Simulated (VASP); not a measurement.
Data:

```
Rb
1.0
   -2.76129     2.76129     2.76129
    2.76129    -2.76129     2.76129
    2.76129     2.76129    -2.76129
Rb
1
Direct
  0.00000   0.00000   0.00000
```

Calculation: vdW-DF-cx, VASP's PBE PAW potentials (set 64) (plane waves; VASP 6.6.1). Settings: 520 eV cut-off, 9×9×9 Γ-centred mesh, first-order Methfessel-Paxton smearing of 0.10 eV, potentials Rb_sv.

Task: The job: Rb (bcc), 1 atom, vdW-DF-cx, static run, 520 eV, 9×9×9 Γ-centred mesh. Roughly how much core time does it take on a busy server core?

Result: About 40 core-seconds (one run on a shared machine, a rough figure). It had 35 irreducible k-points, 8 bands, up to 2295 plane waves and 11 electronic steps.

The compound is Rb in the bcc structure. This cell is one point of a volume scan, at 0.94 of the reference volume.
